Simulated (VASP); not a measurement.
These are PBEsol GGA, VASP's PBE PAW potentials (set 64) (plane waves; VASP) values and carry that method's errors.

A VASP calculation is set up with these files.

KPOINTS:
```
Regular mesh
0
gamma
  14 14 14
0 0 0
```

### INCAR
```
SYSTEM = Sn
PREC = Accurate; ENCUT = 500; LREAL = .FALSE.
LASPH = .TRUE.
EDIFF = 1E-6; NELM = 100; ALGO = Normal
LMAXMIX = 4
ISMEAR = 1; SIGMA = 0.1
GGA = PS
IBRION = 2; NSW = 40; ISIF = 3
EDIFFG = -0.02; PSTRESS = 300
LWAVE = .FALSE.; LCHARG = .FALSE.
```

POSCAR:
```
Sn
1
   -2.7151770404     2.7151770404     1.4722628771
    2.7151770404    -2.7151770404     1.4722628771
    2.7151770404     2.7151770404    -1.4722628771
Sn
2
Direct
  0.2500000000   0.7500000000   0.5000000000
  0.0000000000   0.0000000000   0.0000000000
```

POTCAR, in this order: Sn_d (PBE.64 set). Program: vasp_std.

Energy and stress use the plane-wave basis of the starting cell. Unless said otherwise, spin-orbit coupling is left out, though it shifts the bands of the heavy elements here.

Question: Predict the energy per atom (σ→0), volume per atom, band gap (on the k-mesh).

Answer: 
The energy per atom (σ→0) comes out as -3.791 eV/atom and the band gap (on the k-mesh) is none (metal, semimetal or under 0.01 eV). The volume per atom is 20.39 Å³/atom.

File OSZICAR:
```
...
   7 F= 0.56042047E-01 E0= 0.56034811E-01  d E =-.653514E-04
       N       E                     dE             d eps       ncg     rms          rms(c)
DAV:   1    -0.758224931369E+01    0.12081E-01   -0.18769E-02  9576   0.264E+00    0.162E-01
DAV:   2    -0.758154385982E+01    0.70545E-03   -0.12098E-03 11366   0.693E-01    0.724E-02
DAV:   3    -0.758137847308E+01    0.16539E-03   -0.47024E-04 11562   0.416E-01    0.962E-03
DAV:   4    -0.758137448399E+01    0.39891E-05   -0.23333E-05 10758   0.647E-02    0.295E-03
DAV:   5    -0.758137449749E+01   -0.13500E-07   -0.47974E-07  5112   0.104E-02
   8 F= 0.56006398E-01 E0= 0.56002471E-01  d E =-.356493E-04
```

The compound is Sn in the beta structure. This run relaxes it under an external pressure of 30 GPa. Symmetry was kept, so distortions that lower it aren't found.
